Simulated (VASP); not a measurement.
VASP runs on NaAg$_{2}$ (space group Fd-3m) share one base input (LDA (Ceperley-Alder, Perdew-Zunger), plane waves, VASP's LDA PAW potentials (set 64)) and change the settings named in each case.

File POSCAR:
```
NaAg2
4.0259460
  0.0000000000   1.0000000000   1.0000000000
  1.0000000000   0.0000000000   1.0000000000
  1.0000000000   1.0000000000   0.0000000000
Na Ag
2 4
Cartesian
  0.5000000000   0.5000000000   0.5000000000
  0.0000000000   0.0000000000   0.0000000000
  0.7500000000   1.2500000000   0.7500000000
  1.2500000000   1.2500000000   1.2500000000
  1.2500000000   0.7500000000   0.7500000000
  0.7500000000   0.7500000000   1.2500000000
```

### INCAR
```
# general
SYSTEM  = NaAg2
PREC    = Accurate
ENCUT   = 300   # plane-wave cut-off (eV)
LREAL   = F   # projection in real space or not
LASPH   = T   # aspherical one-centre terms

# electronic loop
EDIFF   = 1E-6   # SCF stop (eV)
NELM    = 100   # most electronic steps
ALGO    = Normal   # blocked Davidson
LMAXMIX = 4   # l cut-off of mixed one-centre charges

# smearing
ISMEAR  = -1
SIGMA   = 0.136

# ions
ISIF    = 2

# output
LWAVE   = F
LCHARG  = F
```

KPOINTS:
```
Automatic mesh
0
gamma
  7 7 7
```

POTCAR, in this order: Na_pv Ag (LDA.64 set). Program: vasp_std.

| change | E(σ→0) (eV/atom) | pressure (GPa) | −TS (eV) |
|---|---|---|---|
| base run | -3.0210 | -6.28 | -0.0995 |
| GGA = PS, POTCAR Na_pv Ag (PBE.64 set) | -2.7144 | ___ | ___ |
| GGA_COMPAT = .FALSE., LNONCOLLINEAR = .TRUE., LSORBIT = .TRUE., MAGMOM = 0.0 0.0 0.0 0.0 0.0 0.0 0.0 0.0 0.0 0.0 0.0 0.0 0.0 0.0 0.0 0.0 0.0 0.0, program vasp_ncl | -3.0391 | ___ | ___ |
| KPOINTS 3×3×3 Γ-centred mesh | -2.9580 | -5.67 | -0.2388 |

Fill in the missing entries.

- GGA_COMPAT = .FALSE., LNONCOLLINEAR = .TRUE., LSORBIT = .TRUE., MAGMOM = 0.0 0.0 0.0 0.0 0.0 0.0 0.0 0.0 0.0 0.0 0.0 0.0 0.0 0.0 0.0 0.0 0.0 0.0, program vasp_ncl, pressure (GPa): -6.32
- GGA_COMPAT = .FALSE., LNONCOLLINEAR = .TRUE., LSORBIT = .TRUE., MAGMOM = 0.0 0.0 0.0 0.0 0.0 0.0 0.0 0.0 0.0 0.0 0.0 0.0 0.0 0.0 0.0 0.0 0.0 0.0, program vasp_ncl, −TS (eV): -0.0994
- GGA = PS, POTCAR Na_pv Ag (PBE.64 set), pressure (GPa): -3.69
- GGA = PS, POTCAR Na_pv Ag (PBE.64 set), −TS (eV): -0.0998

Energies of different potentials or functionals have different zeros.  At 300 eV the pressure can carry a Pulay error.

Left out are runs that ran out of time, are held back, or changed the cell or the kind of run, fixed moments of cells without a moment, rows past the twelfth, gaps on odd meshes, pressures of charged cells and columns that move by less than the noise.

The structure comes from a computed database's NaAg2 entry; how it stands against other phases isn't given here. The cell was not relaxed at this level, its lattice was scaled by up to 2.5 %.
